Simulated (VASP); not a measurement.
Calculation: LDA (Ceperley-Alder, Perdew-Zunger), VASP's LDA PAW potentials (set 64) (plane waves; VASP).

A VASP calculation is set up with these files.

### INCAR
```
SYSTEM = VI2
PREC = Accurate
ENCUT = 300
EDIFF = 1E-6
NELM = 100
ALGO = Normal
LREAL = .FALSE.
LASPH = .TRUE.
ISMEAR = -1
SIGMA = 0.02
LMAXMIX = 4
LWAVE = .FALSE.
LCHARG = .FALSE.
ISIF = 2
ISPIN = 2
LORBIT = 11
```

**KPOINTS**
```
Automatic
0
gamma
6 6 3
```

POSCAR:
```
VI2
4.0727360
  1.0000000000   0.0000000000   0.0000000000
 -0.5000000000   0.8660254433   0.0000000000
  0.0000000000   0.0000000000   1.7294948654
V I
1 2
Direct
  0.0000000000   0.0000000000   0.0000000000
  0.6666670000   0.3333330000   0.7768400000
  0.3333330000   0.6666670000   0.2231600000
```

POTCAR, in this order: V_sv I (LDA.64 set). Program: vasp_std. The INCAR's line for the spin-polarised start is left out here.

The run wrote:

**OUTCAR**
```
 ion  position               nearest neighbor table
   1  0.000  0.000  0.000-   2 2.83   3 2.83   2 2.83   3 2.83   2 2.83   3 2.83
   2  0.667  0.333  0.777-   1 2.83   1 2.83   1 2.83
   3  0.333  0.667  0.223-   1 2.83   1 2.83   1 2.83
  LATTYP: Found a hexagonal cell.
 ALAT       =     4.0727360000
 C/A-ratio  =     1.7294948654
 Subroutine PRICEL returns:
 Original cell was already a primitive cell.
 Subroutine GETGRP returns: Found 12 space group operations
The static configuration has the point symmetry D_3d.
The dynamic configuration has the point symmetry D_3d.
The overall configuration has the point symmetry D_3d.
 Subroutine INISYM returns: Found 12 space group operations
 Subroutine IBZKPT returns following result:
 Found     17 irreducible k-points:

 Following reciprocal coordinates:
            Coordinates               Weight
  0.000000  0.000000  0.000000      1.000000
  0.166667  0.000000  0.000000      6.000000
  0.333333  0.000000  0.000000      6.000000
  0.500000  0.000000  0.000000      3.000000
  0.166667  0.166667  0.000000      6.000000
  0.333333  0.166667  0.000000     12.000000
  0.333333  0.333333  0.000000      2.000000
  0.000000  0.000000  0.333333      2.000000
  0.166667  0.000000  0.333333      6.000000
  0.000000  0.166667  0.333333      6.000000
  0.333333  0.000000  0.333333      6.000000
  0.000000  0.333333  0.333333      6.000000
  0.500000  0.000000  0.333333      6.000000
  0.166667  0.166667  0.333333     12.000000
  0.333333  0.166667  0.333333     12.000000
 -0.166667  0.500000  0.333333     12.000000
  0.333333  0.333333  0.333333      4.000000
   k-points           NKPTS =     17   k-points in BZ     NKDIM =     17   number of bands    NBANDS=     18
   number of dos      NEDOS =    301   number of ions     NIONS =      3
   total plane-waves  NPLWV =  23040
   dimension x,y,z NGX =    24 NGY =   24 NGZ =   40
   dimension x,y,z NGXF=    48 NGYF=   48 NGZF=   80
   ions per type =               1   2
   PREC   = accura    normal or accurate (medium, high low for compatibility)
   ISTART =      0    job   : 0-new  1-cont  2-samecut
   ICHARG =      2    charge: 1-file 2-atom 10-const
   ISPIN  =      2    spin polarized calculation?
   LNONCOLLINEAR =      F non collinear calculations
   LSORBIT =      F    spin-orbit coupling
   INIWAV =      1    electr: 0-lowe 1-rand  2-diag
   ENCUT  =  300.0 eV  22.05 Ry    4.70 a.u.   5.75  5.75  9.95*2*pi/ulx,y,z
   NELM   =    100;   NELMIN=  2; NELMDL= -5     # of ELM steps
   EDIFF  = 0.1E-05   stopping-criterion for ELM
   LREAL  =      F    real-space projection
   NLSPLINE    = F    spline interpolate recip. space projectors
   LMAXMIX     =    4 max onsite mixed and CHGCAR
   VOSKOWN=      0    Vosko Wilk Nusair interpolation
   EDIFFG = 0.1E-04   stopping-criterion for IOM
   NSW    =      0    number of steps for IOM
   NBLOCK =      1;   KBLOCK =      1    inner block; outer block
   IBRION =     -1    ionic relax: 0-MD 1-quasi-New 2-CG
   NFREE  =      0    steps in history (QN), initial steepest desc. (CG)
   ISIF   =      2    stress and relaxation
   ISYM   =      2    0-nonsym 1-usesym 2-fastsym
   TEIN   =    0.0    initial temperature
   TEBEG  =    0.0;   TEEND  =   0.0 temperature during run
   SMASS  =  -3.00    Nose mass-parameter (am)
   PSTRESS=    0.0 pullay stress
   NELECT =      27.0000    total number of electrons
   EFERMI =   0.00;   METHOD = LEGACY
   ISMEAR =    -1;   SIGMA  =   0.02  broadening in eV -4-tet -1-fermi 0-gaus
   IALGO  =     38    algorithm
   LDIAG  =      T    sub-space diagonalisation (order eigenvalues)
   IMIX   =      4    mixing-type and parameters
     AMIX     =   0.40;   BMIX     =  1.00
     AMIX_MAG =   1.60;   BMIX_MAG =  1.00
...
```

**OSZICAR**
```
       N       E                     dE             d eps       ncg     rms          rms(c)
DAV:   1     0.127329110110E+03    0.12733E+03   -0.96122E+03  1504   0.878E+02
DAV:   2    -0.796476972720E+01   -0.13529E+03   -0.13272E+03  1514   0.258E+02
DAV:   3    -0.148487341689E+02   -0.68840E+01   -0.67820E+01  1380   0.534E+01
DAV:   4    -0.150354970965E+02   -0.18676E+00   -0.18639E+00  1948   0.859E+00
DAV:   5    -0.150365883939E+02   -0.10913E-02   -0.10910E-02  1432   0.568E-01    0.102E+01
DAV:   6    -0.149786877241E+02    0.57901E-01   -0.78317E+00  1414   0.214E+01    0.693E+00
DAV:   7    -0.147919786916E+02    0.18671E+00   -0.16149E+00  1406   0.120E+01    0.321E+00
DAV:   8    -0.148103544562E+02   -0.18376E-01   -0.14304E-01  1508   0.240E+00    0.149E+00
DAV:   9    -0.148051941953E+02    0.51603E-02   -0.28202E-02  1486   0.149E+00    0.607E-01
DAV:  10    -0.148050107376E+02    0.18346E-03   -0.31955E-03  1578   0.356E-01    0.220E-01
DAV:  11    -0.148052199393E+02   -0.20920E-03   -0.26258E-04  1506   0.929E-02    0.655E-02
DAV:  12    -0.148052543484E+02   -0.34409E-04   -0.63658E-05  1446   0.559E-02    0.245E-02
DAV:  13    -0.148052575648E+02   -0.32164E-05   -0.42484E-06  1386   0.145E-02    0.940E-03
DAV:  14    -0.148052588869E+02   -0.13221E-05   -0.80119E-07   882   0.820E-03    0.425E-03
DAV:  15    -0.148052594063E+02   -0.51933E-06   -0.49076E-07   714   0.422E-03
   1 F= -.14805259E+02 E0= -.14805259E+02  d E =-.247155E-09  mag=     3.0001
```

File OUTCAR:
```
------------------------ aborting loop because EDIFF is reached ----------------------------------------
  FORCE on cell =-STRESS in cart. coord.  units (eV):
  Direction    XX          YY          ZZ          XY          YZ          ZX
  --------------------------------------------------------------------------------------
  Total       -1.9835470     -1.9835471     -1.9954386      0.0000000      0.0000000      0.0000000
  in kB      -31.4082949    -31.4082978    -31.5965919      0.0000000      0.0000000      0.0000000
  external PRESSURE =     -31.4710615 kB  Pullay stress =       0.0000000 kB
  volume of cell :      101.18
      direct lattice vectors                 reciprocal lattice vectors
     4.072736000  0.000000000  0.000000000     0.245535188  0.141759800  0.000000000
    -2.036368000  3.527093000  0.000000000     0.000000000  0.283519601  0.000000000
     0.000000000  0.000000000  7.043776000     0.000000000  0.000000000  0.141969307
 POSITION                                       TOTAL-FORCE (eV/Angst)
 -----------------------------------------------------------------------------------
      0.00000      0.00000      0.00000         0.000000      0.000000      0.000000
      2.03637      1.17570      5.47189         0.000000     -0.000000      0.433190
     -0.00000      2.35140      1.57189        -0.000000      0.000000     -0.433190
 -----------------------------------------------------------------------------------
    total drift:                               -0.000000      0.000000      0.000000
  FREE ENERGIE OF THE ION-ELECTRON SYSTEM (eV)
  ---------------------------------------------------
  free  energy   TOTEN  =       -14.8052594063 eV

  energy  without entropy=      -14.8052594060  energy(sigma->0) =      -14.80525941

 total charge

# of ion       s       p       d       tot
------------------------------------------
    1        2.169   6.096   3.112  11.377
    2        1.508   2.783   0.027   4.318
    3        1.508   2.783   0.027   4.318
--------------------------------------------------
tot          5.186  11.661   3.166  20.013

 magnetization (x)

# of ion       s       p       d       tot
------------------------------------------
    1        0.030   0.017   2.559   2.606
    2       -0.002  -0.046   0.013  -0.034
    3       -0.002  -0.046   0.013  -0.034
--------------------------------------------------
tot          0.026  -0.074   2.586   2.538
```
(Selected blocks of OUTCAR.)

At this cut-off the stress carries a Pulay error, which pulls relaxed volumes low. The run has a spin-polarised start. With one V atom in the cell, only ferromagnetic order could be described; VI2 orders antiferromagnetically at low temperature, which would need a larger cell and wasn't tried.

The structure comes from a computed database's VI2 entry (P-3m1); how it stands against other phases isn't given here. The cell was not relaxed at this level.
